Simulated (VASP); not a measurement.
# Sn2SeS (P4/mmm) in VASP: notebook

The runs below take Sn2SeS through single point, with PBE, PBEsol.

All numbers are computed with VASP 6.6.1; they aren't measurements. Logs are shortened: lines on timing, memory, paths and dates and some standing lists are left out, and cuts for length are marked.

## Step 1: The cell of the first run

It takes space group P4/mmm (No. 123, tetragonal). Conventional cell: a = 4.174 Å, b = 4.174 Å, c = 5.930 Å, α = 90.00°, β = 90.00°, γ = 90.00°. S (site symmetry 4/mmm) has 6 Sn at 2.95 to 2.97 Å within 3.9 Å. Within 3.9 Å of Sn (site symmetry 4/mmm) lie 4 Se at 2.95 Å and 2 S at 2.97 Å. Within 3.9 Å of Sn (site symmetry 4/mmm) lie 4 S at 2.95 Å and 2 Se at 2.97 Å. Se (site symmetry 4/mmm) has 6 Sn at 2.95 to 2.97 Å within 3.9 Å.

## Step 2: Single point, PBE

INCAR reads:

```
PREC     = Accurate       # precision mode
ENCUT    = 500            # plane-wave cutoff, eV
EDIFF    = 1E-6           # SCF threshold, eV
ISMEAR   = -1             # smearing method
SIGMA    = 0.02           # smearing width, eV
LREAL    = F              # projectors in reciprocal space
LASPH    = T              # aspherical terms in the spheres
NELM     = 120            # most SCF steps
ALGO     = Normal         # electronic algorithm
ISIF     = 2              # what is computed and relaxed
LWAVE    = F              # write WAVECAR
LCHARG   = T              # write CHGCAR
GGA      = PE             # functional
LELF     = T              # ELF
LVHAR    = T            
NBANDS   = 28             # bands
GGA_COMPAT= F
```

KPOINTS reads:

```
regular mesh
0
Gamma
  4 4 4
```

POSCAR reads:

```
Sn2SeS
1.0
    4.1743298384      0.0000000000      0.0000000000
    0.0000000000      4.1743298384      0.0000000000
    0.0000000000      0.0000000000      5.9301221255
S Sn Se
1 2 1
Direct
    0.0000000000      0.0000000000      0.0000000000
    0.0000000000      0.0000000000      0.5000000000
    0.5000000000      0.5000000000      0.0000000000
    0.5000000000      0.5000000000      0.5000000000
```

Potentials or basis: VASP PAW PBE potentials, release 64 (S, Sn_d, Se).

Started as:

```bash
$ cat potpaw_PBE.64/S/POTCAR potpaw_PBE.64/Sn_d/POTCAR potpaw_PBE.64/Se/POTCAR > POTCAR
$ mpirun -np 1 vasp_std > vasp.out
```

OUTCAR:

```text
PREC = Accurate
   ENCUT = 500
   EDIFF = 1E-6
   ISMEAR = -1
   LREAL = F
   LASPH = T
   NELM = 120
   ISIF = 2
   GGA = PE

 ion  position               nearest neighbor table
   1  0.000  0.000  0.000-   3 2.95   3 2.95   3 2.95   3 2.95   2 2.97   2 2.97
   2  0.000  0.000  0.500-   4 2.95   4 2.95   4 2.95   4 2.95   1 2.97   1 2.97
   3  0.500  0.500  0.000-   1 2.95   1 2.95   1 2.95   1 2.95   4 2.97   4 2.97
   4  0.500  0.500  0.500-   2 2.95   2 2.95   2 2.95   2 2.95   3 2.97   3 2.97

  LATTYP: Found a simple tetragonal cell.
 ALAT       =     4.1743298384
 C/A-ratio  =     1.4206165672

  Lattice vectors:

 A1 = (   4.1743298384,   0.0000000000,   0.0000000000)
 A2 = (   0.0000000000,   4.1743298384,   0.0000000000)
 A3 = (   0.0000000000,   0.0000000000,   5.9301221255)

Analysis of symmetry for initial positions (statically):
=====================================================================
 Subroutine PRICEL returns:
 Original cell was already a primitive cell.

 Routine SETGRP: Setting up the symmetry group for a
 simple tetragonal supercell.

 Subroutine GETGRP returns: Found 16 space group operations
 (whereof 16 operations were pure point group operations)
 out of a pool of 16 trial point group operations.

The static configuration has the point symmetry D_4h.

Analysis of symmetry for dynamics (positions and initial velocities):
=====================================================================
 Subroutine PRICEL returns:
 Original cell was already a primitive cell.

 Routine SETGRP: Setting up the symmetry group for a
 simple tetragonal supercell.

 Subroutine GETGRP returns: Found 16 space group operations
 (whereof 16 operations were pure point group operations)
 out of a pool of 16 trial point group operations.

The dynamic configuration has the point symmetry D_4h.

 Subroutine INISYM returns: Found 16 space group operations
 (whereof 16 operations are pure point group operations),
 and found     1 'primitive' translations

----------------------------------------------------------------------------------------

                                     Primitive cell

  volume of cell :     103.3326

  direct lattice vectors                    reciprocal lattice vectors
     4.174329838  0.000000000  0.000000000     0.239559412  0.000000000  0.000000000
     0.000000000  4.174329838  0.000000000     0.000000000  0.239559412  0.000000000
     0.000000000  0.000000000  5.930122125     0.000000000  0.000000000  0.168630591

  length of vectors
     4.174329838  4.174329838  5.930122125     0.239559412  0.239559412  0.168630591

  position of ions in fractional coordinates (direct lattice)
     0.000000000  0.000000000  0.000000000
     0.000000000  0.000000000  0.500000000
     0.500000000  0.500000000  0.000000000
     0.500000000  0.500000000  0.500000000

  ion indices of the primitive-cell ions
   primitive index   ion index
                 1           1
                 2           2
                 3           3
                 4           4

----------------------------------------------------------------------------------------

 KPOINTS: regular mesh

Automatic generation of k-mesh.
 Grid dimensions read from file:
 generate k-points for:    4    4    4

 Generating k-lattice:

  Cartesian coordinates                     Fractional coordinates (reciprocal lattice)
     0.059889853  0.000000000  0.000000000     0.250000000  0.000000000  0.000000000
     0.000000000  0.059889853  0.000000000     0.000000000  0.250000000  0.000000000
     0.000000000  0.000000000  0.042157648     0.000000000  0.000000000  0.250000000

  Length of vectors
     0.059889853  0.059889853  0.042157648

  Shift w.r.t. Gamma in fractional coordinates (k-lattice)
     0.000000000  0.000000000  0.000000000

 Subroutine IBZKPT returns following result:
 ===========================================

 Found     18 irreducible k-points:

 Following reciprocal coordinates:
            Coordinates               Weight
  0.000000  0.000000  0.000000      1.000000
  0.250000  0.000000  0.000000      4.000000
  0.500000  0.000000  0.000000      2.000000
  0.250000  0.250000  0.000000      4.000000
  0.500000  0.250000  0.000000      4.000000
  0.500000  0.500000  0.000000      1.000000
[... 10 lines left out ...]
  0.500000  0.250000  0.500000      4.000000
  0.500000  0.500000  0.500000      1.000000
   k-points           NKPTS =     18   k-points in BZ     NKDIM =     18   number of bands    NBANDS=     28
   number of dos      NEDOS =    301   number of ions     NIONS =      4
   total plane-waves  NPLWV =  43200
   dimension x,y,z NGX =    30 NGY =   30 NGZ =   48
   dimension x,y,z NGXF=    60 NGYF=   60 NGZF=   96
   ions per type =               1   2   1
   NGX,Y,Z   is equivalent  to a cutoff of  11.95, 11.95, 13.46 a.u.
   NGXF,Y,Z  is equivalent  to a cutoff of  23.90, 23.90, 26.91 a.u.
 SYSTEM =  unknown system
   PREC   = accura    normal or accurate (medium, high low for compatibility)
   ISTART =      0    job   : 0-new  1-cont  2-samecut
   ICHARG =      2    charge: 1-file 2-atom 10-const
   ISPIN  =      1    spin polarized calculation?
   LNONCOLLINEAR =      F non collinear calculations
   LSORBIT =      F    spin-orbit coupling
   LASPH  =      T    aspherical Exc in radial PAW
   ENCUT  =  500.0 eV  36.75 Ry    6.06 a.u.   7.61  7.61 10.81*2*pi/ulx,y,z
   NELM   =    120;   NELMIN=  2; NELMDL= -5     # of ELM steps
   EDIFF  = 0.1E-05   stopping-criterion for ELM
   LREAL  =      F    real-space projection
   EDIFFG = 0.1E-04   stopping-criterion for IOM
   NSW    =      0    number of steps for IOM
   IBRION =     -1    ionic relax: 0-MD 1-quasi-New 2-CG
   NFREE  =      0    steps in history (QN), initial steepest desc. (CG)
   ISIF   =      2    stress and relaxation
   ISYM   =      2    0-nonsym 1-usesym 2-fastsym
   POTIM  = 0.5000    time-step for ionic-motion
   TEBEG  =    0.0;   TEEND  =   0.0 temperature during run
   PSTRESS=    0.0 pullay stress
   NELECT =      40.0000    total number of electrons
   NUPDOWN=      -1.0000    fix difference up-down
   EMIN   =  10.00;   EMAX   =-10.00  energy-range for DOS
   EFERMI =   0.00;   METHOD = LEGACY
   ISMEAR =    -1;   SIGMA  =   0.02  broadening in eV -4-tet -1-fermi 0-gaus
   EFERMI_NEDOS =   21; number of points for ismear=-14 and -15
   IALGO  =     38    algorithm
   IMIX   =      4    mixing-type and parameters
     AMIX     =   0.40;   BMIX     =  1.00
     AMIX_MAG =   1.60;   BMIX_MAG =  1.00
  volume/ion in A,a.u.               =      25.83       174.33
  Fermi-wavevector in a.u.,A,eV,Ry     =   1.193115  2.254661 19.368224  1.423524
  Thomas-Fermi vector in A             =   2.329137
   LORBIT       =      0    0 simple, 1 ext, 2 COOP (PROOUT), +10 PAW based schemes
   GGA     = PE    functional components
   LHFCALC =     F    Hartree Fock is set to
   AEXX    =    0.0000 exact exchange contribution
   IVDW    =     0    specifies the selected vdW correction
   LEPSILON=     F    determine dielectric tensor
   LRPA    =     F    only Hartree local field effects (RPA)
 non-spin polarized calculation
  energy-cutoff  :      500.00
  volume of cell :      103.33
 maximum number of plane-waves:      2634
   NGX = 15   NGY = 15   NGZ = 21

 number of electron      39.9999980 magnetization

 Free energy of the ion-electron system (eV)
  ---------------------------------------------------
  ext. energy  EPLUGINS =         0.00000000
  ---------------------------------------------------
  free energy    TOTEN  =       -16.94264264 eV

  energy without entropy =      -16.94264242  energy(sigma->0) =      -16.94264253

 E-fermi :   6.3659     XC(G=0):  -9.7139

 val. band max:        6.1282789552   @ k =   0.5000   0.0000   0.5000
 cond. band min:       6.6039765340   @ k =   0.5000   0.0000   0.5000
 fundamental gap:      0.4756975787
 Fermi energy:         6.3658865111

 k-point     1 :       0.0000    0.0000    0.0000
  band No.  band energies     occupation
      1     -15.6031      2.00000
      2     -15.5769      2.00000
      3     -15.5730      2.00000
      4     -15.5730      2.00000
      5     -15.5694      2.00000
      6     -15.5689      2.00000
[... 20 lines left out ...]
     27      11.8324      0.00000
     28      11.9717      0.00000

 k-point     2 :       0.2500    0.0000    0.0000
  band No.  band energies     occupation
      1     -15.5945      2.00000
      2     -15.5724      2.00000
      3     -15.5718      2.00000
      4     -15.5717      2.00000
      5     -15.5697      2.00000
      6     -15.5686      2.00000
[... 20 lines left out ...]
     27      11.5274      0.00000
     28      12.3200      0.00000

 k-point     3 :       0.5000    0.0000    0.0000
  band No.  band energies     occupation
      1     -15.5839      2.00000
      2     -15.5770      2.00000
      3     -15.5763      2.00000
      4     -15.5686      2.00000
      5     -15.5659      2.00000
      6     -15.5634      2.00000
[... 20 lines left out ...]
     27      13.7994      0.00000
     28      13.8055      0.00000

 k-point     4 :       0.2500    0.2500    0.0000
  band No.  band energies     occupation
      1     -15.5938      2.00000
      2     -15.5786      2.00000
      3     -15.5770      2.00000
      4     -15.5676      2.00000
      5     -15.5671      2.00000
      6     -15.5622      2.00000
[... 20 lines left out ...]
     27      10.9005      0.00000
     28      13.5208      0.00000

 k-point     5 :       0.5000    0.2500    0.0000
  band No.  band energies     occupation
      1     -15.5979      2.00000
      2     -15.5820      2.00000
      3     -15.5762      2.00000
      4     -15.5759      2.00000
      5     -15.5683      2.00000
      6     -15.5603      2.00000
[... 20 lines left out ...]
     27      11.5017      0.00000
     28      11.8585      0.00000

 k-point     6 :       0.5000    0.5000    0.0000
  band No.  band energies     occupation
      1     -15.6096      2.00000
      2     -15.5901      2.00000
      3     -15.5811      2.00000
      4     -15.5811      2.00000
      5     -15.5633      2.00000
      6     -15.5550      2.00000
[... 277 lines left out ...]
      5     -15.5701      2.00000
      6     -15.5676      2.00000
[... 20 lines left out ...]
     27      14.2114      0.00000
     28      14.4144      0.00000

 k-point    16 :       0.2500    0.2500    0.5000
  band No.  band energies     occupation
      1     -15.5828      2.00000
      2     -15.5805      2.00000
      3     -15.5710      2.00000
      4     -15.5695      2.00000
      5     -15.5672      2.00000
      6     -15.5645      2.00000
[... 20 lines left out ...]
     27      13.7469      0.00000
     28      13.8562      0.00000

 k-point    17 :       0.5000    0.2500    0.5000
  band No.  band energies     occupation
      1     -15.5889      2.00000
      2     -15.5773      2.00000
      3     -15.5750      2.00000
      4     -15.5714      2.00000
      5     -15.5659      2.00000
      6     -15.5651      2.00000
[... 20 lines left out ...]
     27      13.3630      0.00000
     28      13.4357      0.00000

 k-point    18 :       0.5000    0.5000    0.5000
  band No.  band energies     occupation
      1     -15.5973      2.00000
      2     -15.5795      2.00000
      3     -15.5724      2.00000
      4     -15.5682      2.00000
      5     -15.5682      2.00000
      6     -15.5651      2.00000
[... 20 lines left out ...]
     27      13.4594      0.00000
     28      13.4607      0.00000

------------------------ aborting loop because EDIFF is reached ----------------------------------------

  FORCE on cell =-STRESS in cart. coord.  units (eV):
  Direction    XX          YY          ZZ          XY          YZ          ZX
  --------------------------------------------------------------------------------------
  -------------------------------------------------------------------------------------
  Total        0.5486078      0.5486078      0.1200975      0.0000000      0.0000000      0.0000000
  in kB        8.5061969      8.5061969      1.8621196      0.0000000      0.0000000      0.0000000
  external PRESSURE =       6.2915045 kB  Pullay stress =       0.0000000 kB

 VOLUME and BASIS-vectors are now :
 -----------------------------------------------------------------------------
  energy-cutoff  :      500.00
  volume of cell :      103.33
      direct lattice vectors                 reciprocal lattice vectors
     4.174329838  0.000000000  0.000000000     0.239559412  0.000000000  0.000000000
     0.000000000  4.174329838  0.000000000     0.000000000  0.239559412  0.000000000
     0.000000000  0.000000000  5.930122125     0.000000000  0.000000000  0.168630591

 POSITION                                       TOTAL-FORCE (eV/Angst)
 -----------------------------------------------------------------------------------
      0.00000      0.00000      0.00000         0.000000      0.000000      0.000000
      0.00000      0.00000      2.96506         0.000000      0.000000      0.000000
      2.08716      2.08716      0.00000         0.000000      0.000000      0.000000
      2.08716      2.08716      2.96506         0.000000      0.000000      0.000000
 -----------------------------------------------------------------------------------
    total drift:                                0.000000      0.000000     -0.000000

  FREE ENERGIE OF THE ION-ELECTRON SYSTEM (eV)
  ---------------------------------------------------
  free  energy   TOTEN  =       -16.9426426398 eV

  energy  without entropy=      -16.9426424151  energy(sigma->0) =      -16.94264253
```

Run time: 23 s. Hardware: 1 thread of Intel Xeon 6975P-C (Granite Rapids), shared host; peak memory 0.21 GiB.

Results:

```
Free energy            : -16.9426 eV
Pressure               : 0.6 GPa
Band gap on the k mesh : 0.48 eV
```

Caveat: spin-orbit coupling is left out, which moves the levels of the heavy elements.

(Part 1 of 2 ends here.)
